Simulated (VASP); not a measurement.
# TlGa: equation of state with r2SCAN

TlGa:

```
Tl Ga
1.0
     0.00000    3.02488    3.02488
     3.02488    0.00000    3.02488
     3.02488    3.02488    0.00000
Tl Ga
1 1
Direct
  0.00000 0.00000 0.00000
  0.50000 0.50000 0.50000
```

The cell was built by a generator and needn't be a form met in nature.

```yaml
Program: VASP 6.6.1
Task: equation of state
Functional: r2SCAN
Potentials_or_basis: VASP PAW PBE potentials, release 64 (Tl_d, Ga_d)
Cutoff: 520 eV
k_mesh: 8 × 8 × 8
Occupations: fermi-dirac, width 0.05 eV
Spin: no spin polarisation
```

The equilibrium volume is 25.50 Å³/atom (rough: see the caveat). The bulk modulus is 37 GPa (rough).

Energy against volume, from the lowest point:
| volume (Å³/atom) | energy (meV/atom) |
| --- | --- |
| 26.017 | 0.00 |
| 26.570 | 3.62 |
| 27.124 | 9.37 |
| 27.677 | 17.03 |
| 28.231 | 26.34 |
| 28.785 | 37.08 |
| 29.338 | 49.07 |

All runs of the series together: 7.8 min on 1 thread of Intel(R) Xeon(R) Platinum 8375C CPU @ 2.90GHz (Ice Lake) (shared host).

Caveat: the minimum lies near or beyond the end of the volumes run; the PAW data sets were made with another functional, which shifts forces and pressure a little. Spin-orbit coupling is left out, which matters for the levels of Tl.
